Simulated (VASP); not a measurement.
Computed with r2SCAN meta-GGA, VASP's PBE PAW potentials (set 64) (plane waves; VASP). For the first row: Settings: 400 eV cut-off, 16×16×12 Γ-centred mesh, tetrahedra with Blöchl corrections, potentials Fe Ge_d.

| system | energy (eV/atom) |
|---|---|
| FeGe (hypothetical, relaxed from the WC structure, space group P-6m2; ferromagnetic) | -13.9768 |
| Fe (bcc, ferromagnetic) | -14.3578 |
| Ge (diamond) | -13.8670 |

The references are the elements' solids at the same level; no temperature or zero-point terms are added. Real FeGe crystallises in other structures, such as the B20 and CoSn types.

Problem. What is the formation energy per atom of FeGe in this hypothetical structure?

Solution. The references average (1×(-14.3578) + 1×(-13.8670))/2 = -14.1124 eV, so the formation energy is -13.9768 − (-14.1124) = 0.136 eV/atom.
